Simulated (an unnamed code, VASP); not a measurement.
# SnO2 (SnO2 (110), 5 units): VASP beside the unnamed code, part 2 of 3

Aim: how closely do two programs agree when they are given the same cell, functional and k mesh? Of the first pair: The structure shown is the start of the unnamed-code relaxation below; VASP solves that cell, so the two are compared at the walk's first step.

VASP 6.6.1 and the unnamed code.

So far: Starting point; the unnamed code: relaxation, PBE.

**3. VASP: single point, PBE, start cell, pair 1**

Level of this step: PBE; plane waves and PAW (O, Sn_d) (VASP).

The same cell, functional, mesh and smearing now go to VASP, with its own data sets.

Lines of VASP's logs that name or quote its potential files are left out.

INCAR

```
SYSTEM = SnO2
PREC = Accurate
ENCUT = 520
EDIFF = 1E-06
NELM = 120
ISMEAR = -1
SIGMA = 0.03
LREAL = .FALSE.
ALGO = Normal
GGA = PE
NBANDS = 152
LORBIT = 11
LWAVE = .FALSE.
LCHARG = .FALSE.
ISIF = 2
LDIPOL = .TRUE.
IDIPOL = 3
DIPOL = 0.5 0.5 0.5
LVHAR = .TRUE.
LASPH = .TRUE.
GGA_COMPAT = .FALSE.
EFERMI = MIDGAP
NELMDL = -8
KPAR = 4
```

POSCAR

```
SnO2
1.0
    3.1860000000      0.0000000000      0.0000000000
    0.0000000000      6.6991296400      0.0000000000
    0.0000000000      0.0000000000     33.9841233329
O Sn
20 10
Direct
    0.0000000000      0.5000000000      0.2648295474
    0.5000000000      0.8070000300      0.3028747247
    0.5000000000      0.1929999700      0.3028747247
    0.0000000000      0.5000000000      0.3409199021
    0.0000000000      0.0000000000      0.3633921752
    0.5000000000      0.3070000031      0.4014373673
    0.5000000000      0.6929999970      0.4014373673
    0.0000000000      0.0000000000      0.4394825446
    0.0000000000      0.5000000000      0.4619548177
    0.5000000000      0.8070000300      0.4999999951
    0.5000000000      0.1929999700      0.4999999951
    0.0000000000      0.5000000000      0.5380451725
    0.0000000000      0.0000000000      0.5605174456
    0.5000000000      0.3070000031      0.5985626229
    0.5000000000      0.6929999970      0.5985626229
    0.0000000000      0.0000000000      0.6366078150
    0.0000000000      0.5000000000      0.6590800881
    0.5000000000      0.8070000300      0.6971252655
    0.5000000000      0.1929999700      0.6971252655
    0.0000000000      0.5000000000      0.7351704428
    0.0000000000      0.0000000000      0.3028747247
    0.5000000000      0.5000000000      0.3028747247
    0.0000000000      0.5000000000      0.4014373673
    0.5000000000      0.0000000000      0.4014373673
    0.0000000000      0.0000000000      0.4999999951
    0.5000000000      0.5000000000      0.4999999951
    0.0000000000      0.5000000000      0.5985626229
    0.5000000000      0.0000000000      0.5985626229
    0.0000000000      0.0000000000      0.6971252655
    0.5000000000      0.5000000000      0.6971252655
```

KPOINTS

```
Automatic mesh
0
Gamma
10 6 1
0 0 0
```

PAW data sets: O and Sn_d (PBE family, release 64).

Started as:

```bash
$ mpirun -np 4 vasp_std
```

Numbers of over 12 decimals in the logs are rounded to 6 here.

Output:

```text
[banner, memory and clock lines left out]
running    4 mpi-ranks, on    1 nodes
 distrk:  each k-point on    1 cores,    4 groups
 distr:  one band on    1 cores,    1 groups

 POSCAR found type information on POSCAR O Sn
 POSCAR found :  2 types and      30 ions
|                                                                             |
|               ----> ADVICE to this user running VASP <----                  |
|                                                                             |
|     You have a (more or less) 'large supercell' and for larger cells it     |
|     might be more efficient to use real-space projection operators.         |
|     Therefore, try LREAL= Auto in the INCAR file.                           |
|     Mind: For very accurate calculation, you might also keep the            |
|     reciprocal projection scheme (i.e. LREAL=.FALSE.).                      |
|                                                                             |

 LDA part: xc-table for (Slater+PW92), standard interpolation
 POSCAR, INCAR and KPOINTS ok, starting setup
 FFT: planning ... GRIDC
 FFT: planning ... GRID_SOFT
 FFT: planning ... GRID
 WAVECAR not read
 entering main loop
       N       E                     dE             d eps       ncg     rms          rms(c)
DAV:   1     0.475819607489E+04    0.47582E+04   -0.11364E+05  7584   0.214E+03
DAV:   2     0.813031642626E+03   -0.39452E+04   -0.38242E+04  8376   0.657E+02
DAV:   3    -0.119261807674E+03   -0.93229E+03   -0.91161E+03  8032   0.301E+02
DAV:   4    -0.212055413458E+03   -0.92794E+02   -0.91580E+02  8600   0.102E+02
DAV:   5    -0.215571162193E+03   -0.35157E+01   -0.34905E+01  8688   0.200E+01
DAV:   6    -0.215737358749E+03   -0.16620E+00   -0.16605E+00  9760   0.430E+00
DAV:   7    -0.215741474872E+03   -0.41161E-02   -0.41155E-02  9736   0.669E-01
DAV:   8    -0.215741663386E+03   -0.18851E-03   -0.18851E-03 10920   0.133E-01    0.364E+01
DAV:   9    -0.181594310684E+03    0.34147E+02   -0.13877E+02 11344   0.796E+01    0.127E+01
DAV:  10    -0.182404363955E+03   -0.81005E+00   -0.14991E+01  7920   0.110E+01    0.812E+00
DAV:  11    -0.182232312858E+03    0.17205E+00   -0.27774E+00  9960   0.855E+00    0.235E+00
DAV:  12    -0.182109410690E+03    0.12290E+00   -0.94734E-01 10368   0.590E+00    0.686E-01
DAV:  13    -0.182117167743E+03   -0.77571E-02   -0.12533E-01  8848   0.153E+00    0.389E-01
DAV:  14    -0.182122962383E+03   -0.57946E-02   -0.82649E-03  8824   0.375E-01    0.191E-01
[...]
DAV:  22    -0.182129762833E+03   -0.76019E-04   -0.34873E-06  5776   0.558E-03    0.186E-03
DAV:  23    -0.182129797575E+03   -0.34742E-04   -0.94212E-07  5416   0.346E-03    0.116E-03
DAV:  24    -0.182129830832E+03   -0.33257E-04   -0.20414E-06  5464   0.368E-03    0.917E-04
DAV:  25    -0.182129837901E+03   -0.70693E-05   -0.30670E-07  5392   0.226E-03    0.507E-04
DAV:  26    -0.182129848207E+03   -0.10306E-04   -0.47127E-07  5024   0.178E-03    0.420E-04
DAV:  27    -0.182129850786E+03   -0.25792E-05   -0.10270E-07  5048   0.128E-03    0.293E-04
DAV:  28    -0.182129852966E+03   -0.21803E-05   -0.12036E-07  4880   0.840E-04    0.167E-04
DAV:  29    -0.182129853711E+03   -0.74509E-06   -0.48649E-08  4896   0.733E-04
   1 F= -.18212985E+03 E0= -.18212983E+03  d E =-.533982E-04
```

Hardware: 4 MPI ranks of AMD EPYC 9R14 (Zen 4), shared host.

Parts of OUTCAR (step 3):

```text
ion  position               nearest neighbor table
   1  0.000  0.500  0.265-  22 2.05  22 2.05
   2  0.500  0.807  0.303-  21 2.05  21 2.05  22 2.06
   3  0.500  0.193  0.303-  21 2.05  21 2.05  22 2.06
   4  0.000  0.500  0.341-  22 2.05  22 2.05  23 2.06
   5  0.000  0.000  0.363-  24 2.05  24 2.05  21 2.06
   6  0.500  0.307  0.401-  23 2.05  23 2.05  24 2.06
   7  0.500  0.693  0.401-  23 2.05  23 2.05  24 2.06
   8  0.000  0.000  0.439-  24 2.05  24 2.05  25 2.06
   9  0.000  0.500  0.462-  26 2.05  26 2.05  23 2.06
  10  0.500  0.807  0.500-  25 2.05  25 2.05  26 2.06
  11  0.500  0.193  0.500-  25 2.05  25 2.05  26 2.06
  12  0.000  0.500  0.538-  26 2.05  26 2.05  27 2.06
  13  0.000  0.000  0.561-  28 2.05  28 2.05  25 2.06
  14  0.500  0.307  0.599-  27 2.05  27 2.05  28 2.06
  15  0.500  0.693  0.599-  27 2.05  27 2.05  28 2.06
  16  0.000  0.000  0.637-  28 2.05  28 2.05  29 2.06
  17  0.000  0.500  0.659-  30 2.05  30 2.05  27 2.06
  18  0.500  0.807  0.697-  29 2.05  29 2.05  30 2.06
  19  0.500  0.193  0.697-  29 2.05  29 2.05  30 2.06
  20  0.000  0.500  0.735-  30 2.05  30 2.05
  21  0.000  0.000  0.303-   2 2.05   3 2.05   2 2.05   3 2.05   5 2.06  22 3.71  22 3.71  22 3.71
                            22 3.71  24 3.71  24 3.71
  22  0.500  0.500  0.303-   1 2.05   1 2.05   4 2.05   4 2.05   3 2.06   2 2.06  21 3.71  21 3.71
                            21 3.71  21 3.71  23 3.71  23 3.71
  23  0.000  0.500  0.401-   6 2.05   6 2.05   7 2.05   7 2.05   9 2.06   4 2.06  26 3.71  26 3.71
                            24 3.71  24 3.71  24 3.71  24 3.71  22 3.71  22 3.71
  24  0.500  0.000  0.401-   8 2.05   8 2.05   5 2.05   5 2.05   7 2.06   6 2.06  25 3.71  25 3.71
                            23 3.71  23 3.71  23 3.71  23 3.71  21 3.71  21 3.71
  25  0.000  0.000  0.500-  10 2.05  11 2.05  10 2.05  11 2.05   8 2.06  13 2.06  24 3.71  28 3.71
                            24 3.71  28 3.71  26 3.71  26 3.71  26 3.71  26 3.71
  26  0.500  0.500  0.500-   9 2.05  12 2.05   9 2.05  12 2.05  11 2.06  10 2.06  23 3.71  27 3.71
                            23 3.71  27 3.71  25 3.71  25 3.71  25 3.71  25 3.71
  27  0.000  0.500  0.599-  14 2.05  14 2.05  15 2.05  15 2.05  12 2.06  17 2.06  26 3.71  26 3.71
                            28 3.71  28 3.71  28 3.71  28 3.71  30 3.71  30 3.71
  28  0.500  0.000  0.599-  13 2.05  13 2.05  16 2.05  16 2.05  15 2.06  14 2.06  25 3.71  25 3.71
                            27 3.71  27 3.71  27 3.71  27 3.71  29 3.71  29 3.71
  29  0.000  0.000  0.697-  18 2.05  19 2.05  18 2.05  19 2.05  16 2.06  30 3.71  30 3.71  30 3.71
                            30 3.71  28 3.71  28 3.71
  30  0.500  0.500  0.697-  20 2.05  20 2.05  17 2.05  17 2.05  19 2.06  18 2.06  29 3.71  29 3.71
                            29 3.71  29 3.71  27 3.71  27 3.71

  LATTYP: Found a simple orthorhombic cell.
 ALAT       =     3.1860000000
 B/A-ratio  =     2.1026772254
 C/A-ratio  =    10.6667053776

 Subroutine GETGRP returns: Found  8 space group operations
 (whereof  8 operations were pure point group operations)

The static configuration has the point symmetry D_2h.

 Found     24 irreducible k-points:

   k-points           NKPTS =     24   k-points in BZ     NKDIM =     24   number of bands    NBANDS=    152

   dimension x,y,z NGX =    24 NGY =   50 NGZ =  256
   dimension x,y,z NGXF=    48 NGYF=  100 NGZF=  512

   ENCUT  =  520.0 eV  38.22 Ry    6.18 a.u.   5.92 12.46 63.19*2*pi/ulx,y,z

   NELECT =     260.0000    total number of electrons

 k-points in reciprocal lattice and weights: Automatic mesh
   0.00000000  0.00000000  0.00000000       0.017
   0.10000000  0.00000000  0.00000000       0.033
   0.20000000  0.00000000  0.00000000       0.033
   0.30000000  0.00000000  0.00000000       0.033
   0.40000000  0.00000000  0.00000000       0.033
   0.50000000  0.00000000  0.00000000       0.017
   0.00000000  0.16666667  0.00000000       0.033
   0.10000000  0.16666667  0.00000000       0.067
   0.20000000  0.16666667  0.00000000       0.067
[...]
0.40000000  0.50000000  0.00000000       0.033
   0.50000000  0.50000000  0.00000000       0.017

 dipolmoment           0.000000      0.000000      0.000028 electrons x Angstroem

 average (electrostatic) potential at core
       1 -72.7883       2 -75.4907       3 -75.4907       4 -74.4701       5 -74.8851
       6 -74.6540       7 -74.6540       8 -74.6994       9 -74.6736      10 -74.6862
      11 -74.6862      12 -74.6735      13 -74.6993      14 -74.6539      15 -74.6539
      16 -74.8849      17 -74.4699      18 -75.4905      19 -75.4905      20 -72.7881
      21-107.2043      22-105.4526      23-106.0805      24-106.2396      25-106.1806
      26-106.1650      27-106.0804      28-106.2395      29-107.2041      30-105.4524

 E-fermi :   0.2321

 k-point     1 :       0.0000    0.0000    0.0000
  band No.  band energies     occupation
    ...
    126      -0.8758      2.00000
    127      -0.4236      2.00000
    128      -0.4234      2.00000
    129      -0.1327      1.99999
    130      -0.1291      1.99999
    131       0.4067      0.00590
    132       0.5396      0.00007
    133       1.4135      0.00000
    134       2.5054      0.00000
    135       3.5201      0.00000
    ...

 k-point     2 :       0.1000    0.0000    0.0000
  band No.  band energies     occupation
    ...
    126      -0.9248      2.00000
    127      -0.5557      2.00000
    128      -0.5424      2.00000
    129      -0.1070      1.99998
    130      -0.1060      1.99997
    131       0.7695      0.00000
    132       0.8285      0.00000
    133       1.7823      0.00000
    134       2.7447      0.00000
    135       3.6877      0.00000
    ...

 k-point     3 :       0.2000    0.0000    0.0000
  band No.  band energies     occupation
    ...
    126      -1.0980      2.00000
    127      -0.4844      2.00000
    128      -0.4829      2.00000
    129      -0.0659      1.99990
    130      -0.0657      1.99990
    131       1.4017      0.00000
    132       1.4054      0.00000
    133       2.7305      0.00000
    134       3.3640      0.00000
    135       4.0583      0.00000
    ...

  Total       24.5014322     29.1962866     19.9857992      0.0000000      0.0000000      0.0000000
  in kB       54.1205035     64.4908314     44.1460526      0.0000000      0.0000000      0.0000000
  external PRESSURE =      54.2524625 kB  Pullay stress =       0.0000000 kB

  energy-cutoff  :      520.00
  volume of cell :      725.34
      direct lattice vectors                 reciprocal lattice vectors
     3.186000000  0.000000000  0.000000000     0.313873195  0.000000000  0.000000000
     0.000000000  6.699129640  0.000000000     0.000000000  0.149273123  0.000000000
     0.000000000  0.000000000 33.984123333     0.000000000  0.000000000  0.029425505

 POSITION                                       TOTAL-FORCE (eV/Angst)
 -----------------------------------------------------------------------------------
      0.00000      3.34956      9.00000         0.000000     -0.000000      0.355562
      1.59300      5.40620     10.29293         0.000000      1.236627     -0.710178
      1.59300      1.29293     10.29293         0.000000     -1.236627     -0.710178
      0.00000      3.34956     11.58586         0.000000     -0.000000      1.382885
      0.00000      0.00000     12.34956         0.000000     -0.000000     -0.733527
      1.59300      2.05663     13.64250         0.000000     -0.463523      0.017396
      1.59300      4.64250     13.64250        -0.000000      0.463523      0.017396
      0.00000      0.00000     14.93543         0.000000     -0.000000      0.215108
      0.00000      3.34956     15.69913        -0.000000     -0.000000     -0.275169
      1.59300      5.40620     16.99206         0.000000     -0.264447     -0.000000
      1.59300      1.29293     16.99206         0.000000      0.264447     -0.000000
      0.00000      3.34956     18.28499         0.000000     -0.000000      0.275169
      0.00000      0.00000     19.04869         0.000000     -0.000000     -0.215108
      1.59300      2.05663     20.34163        -0.000000     -0.463523     -0.017396
      1.59300      4.64250     20.34163        -0.000000      0.463523     -0.017396
      0.00000      0.00000     21.63456         0.000000     -0.000000      0.733527
      0.00000      3.34956     22.39826         0.000000     -0.000000     -1.382885
      1.59300      5.40620     23.69119         0.000000      1.236627      0.710178
      1.59300      1.29293     23.69119         0.000000     -1.236627      0.710178
      0.00000      3.34956     24.98412         0.000000     -0.000000     -0.355562
      0.00000      0.00000     10.29293         0.000000     -0.000000      1.421963
      1.59300      3.34956     10.29293         0.000000     -0.000000     -2.669011
      0.00000      3.34956     13.64250         0.000000     -0.000000     -0.170655
      1.59300      0.00000     13.64250         0.000000     -0.000000      0.313032
      0.00000      0.00000     16.99206         0.000000     -0.000000     -0.000000
      1.59300      3.34956     16.99206         0.000000     -0.000000     -0.000000
      0.00000      3.34956     20.34163        -0.000000     -0.000000      0.170655
      1.59300      0.00000     20.34163         0.000000     -0.000000     -0.313032
      0.00000      0.00000     23.69119         0.000000     -0.000000     -1.421963
      1.59300      3.34956     23.69119         0.000000     -0.000000      2.669011
 -----------------------------------------------------------------------------------
    total drift:                                0.000000     -0.000001      0.008216

  FREE ENERGIE OF THE ION-ELECTRON SYSTEM (eV)
  ---------------------------------------------------
  free  energy   TOTEN  =      -182.1298537112 eV

  energy  without entropy=     -182.1298003130  energy(sigma->0) =     -182.12982701

 vacuum level on the upper side and lower side of the slab         6.795         6.795

 total charge
# of ion       s       p       d       tot
------------------------------------------
    1        1.577   3.382   0.000   4.959
    2        1.575   3.476   0.000   5.052
    3        1.575   3.476   0.000   5.052
    4        1.566   3.514   0.000   5.080
    5        1.560   3.524   0.000   5.084
    6        1.561   3.521   0.000   5.082
    7        1.561   3.521   0.000   5.082
    8        1.561   3.521   0.000   5.082
    9        1.561   3.521   0.000   5.081
   10        1.561   3.521   0.000   5.081
   11        1.561   3.521   0.000   5.081
   12        1.561   3.521   0.000   5.081
   13        1.561   3.521   0.000   5.082
   14        1.561   3.521   0.000   5.082
   15        1.561   3.521   0.000   5.082
   16        1.560   3.524   0.000   5.084
   17        1.566   3.514   0.000   5.080
   18        1.575   3.476   0.000   5.052
   19        1.575   3.476   0.000   5.052
   20        1.577   3.382   0.000   4.959
   21        0.942   1.033  10.289  12.265
   22        0.912   1.115  10.381  12.408
   23        0.886   1.106  10.390  12.382
   24        0.882   1.103  10.389  12.373
   25        0.881   1.102  10.389  12.372
   26        0.881   1.103  10.389  12.373
   27        0.886   1.106  10.390  12.382
   28        0.882   1.103  10.389  12.373
   29        0.942   1.033  10.289  12.265
   30        0.912   1.115  10.381  12.408
--------------------------------------------------
tot         40.322  80.874 103.675 224.871

[... 3 further parts left out ...]
```

**4. Side by side**

Known differences besides the potentials themselves: the cutoff is 420 eV in the unnamed code and 520 eV in VASP. Total energies have different zeros and are not compared.

Forces on 9 of the 30 atoms, those with the largest forces and the largest differences (eV/Å; atoms numbered as in POSCAR):

```csv
atom,"unnamed code x, y, z","VASP x, y, z"
O1,"0.000, 0.000, 0.435","0.000, 0.000, 0.356"
O2,"0.000, 1.270, -0.702","0.000, 1.237, -0.710"
O3,"0.000, -1.270, -0.702","0.000, -1.237, -0.710"
O19,"0.000, -1.270, 0.702","0.000, -1.237, 0.710"
O20,"0.000, 0.000, -0.435","0.000, 0.000, -0.356"
Sn21,"0.000, 0.000, 1.465","0.000, 0.000, 1.422"
Sn22,"0.000, 0.000, -2.670","0.000, 0.000, -2.669"
Sn29,"0.000, 0.000, -1.465","0.000, 0.000, -1.422"
Sn30,"0.000, 0.000, 2.670","0.000, 0.000, 2.669"
```

The forces differ by 17 meV/Å r.m.s., which is 2.8 % of the r.m.s. force of 0.606 eV/Å (both taken over all components). Where the cell holds vacuum, a pressure given here is an average over it and none of the material.

**5. The unnamed code: relaxation, PBE**

This run makes the geometry at which the two programs are then compared.

The structure compared here is the end of the unnamed-code relaxation.

This is the run of step 2 again, met here at its other cell.

[end of part 2 of 3]

[Lines on the potential files, build, host, timing and source positions are cut from VASP's logs without a mark.]

[Logs are printed without paths, hosts, clocks, repeated set-up lines and the standing remarks that a program may print on its own settings, such as how far it seeks lower states.]

[Hosts, paths, dates, database ids (printed as entryN), source tags and the programs' standing remarks are cut or masked in the printed files.]

[VASP runs that did not converge can be left out without a line of their own.]
